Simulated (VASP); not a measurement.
A convergence study with VASP on Nb (bcc): one setting is varied, all else stays as given below, so the limit is that of these other settings. Each run relaxes cell and ions from the cell shown.

```xyz
1
Lattice="-1.6500 1.6500 1.6500 1.6500 -1.6500 1.6500 1.6500 1.6500 -1.6500" Properties=species:S:1:pos:R:3 pbc="T T T"
Nb     0.0000     0.0000     0.0000
```

The numbers are results of LDA (Ceperley-Alder, Perdew-Zunger), VASP's LDA PAW potentials (set 64) (plane waves; VASP 6.6.1), not measurements. The tightest run used: 550 eV cut-off, 20×20×20 Γ-centred mesh, first-order Methfessel-Paxton smearing of 0.10 eV, potentials Nb_sv.

### Question
The settings run are 2×2×2 mesh; 3×3×3 mesh; 4×4×4 mesh; 5×5×5 mesh; 6×6×6 mesh; 7×7×7 mesh; 8×8×8 mesh; 9×9×9 mesh; 10×10×10 mesh; 11×11×11 mesh; 12×12×12 mesh; 14×14×14 mesh; 15×15×15 mesh; 16×16×16 mesh; 17×17×17 mesh; 18×18×18 mesh; 19×19×19 mesh; 20×20×20 mesh. From which on does the relaxed volume stay within 0.1 Å³/atom of the tightest run?

### Answer
From 9×9×9 mesh on: it is off by 0.032 there and by no more than 0.1 in any finer run, while 8×8×8 mesh is off by 0.106.
```
setting        relaxed volume (Å³/atom)  E (eV/atom)  irreducible k-points  difference judged (Å³/atom)
-------------  ------------------------  -----------  --------------------  ---------------------------
2×2×2 mesh                       15.224     -12.5550                     3                        1.881
3×3×3 mesh                       16.839     -11.3678                     4                        0.266
4×4×4 mesh                       17.606     -11.2503                     8                        0.501
5×5×5 mesh                       17.024     -11.2152                    10                        0.081
6×6×6 mesh                       16.750     -11.2712                    16                        0.355
7×7×7 mesh                       17.079     -11.2263                    20                        0.026
8×8×8 mesh                       17.211     -11.2762                    29                        0.106
9×9×9 mesh                       17.073     -11.2687                    35                        0.032
10×10×10 mesh                    17.070     -11.2314                    47                        0.036
11×11×11 mesh                    17.176     -11.2417                    56                        0.071
12×12×12 mesh                    17.149     -11.2684                    72                        0.043
14×14×14 mesh                    17.106     -11.2517                   104                        0.000
15×15×15 mesh                    17.166     -11.2521                   120                        0.060
16×16×16 mesh                    17.108     -11.2598                   145                        0.003
17×17×17 mesh                    17.082     -11.2584                   165                        0.024
18×18×18 mesh                    17.116     -11.2556                   195                        0.011
19×19×19 mesh                    17.122     -11.2584                   220                        0.016
20×20×20 mesh                    17.105     -11.2581                   256                        0.000
```

VASP warned of too few bands at 2×2×2 mesh.

The compound is Nb in the bcc structure. VASP warned that the highest band is occupied, so more bands are needed.
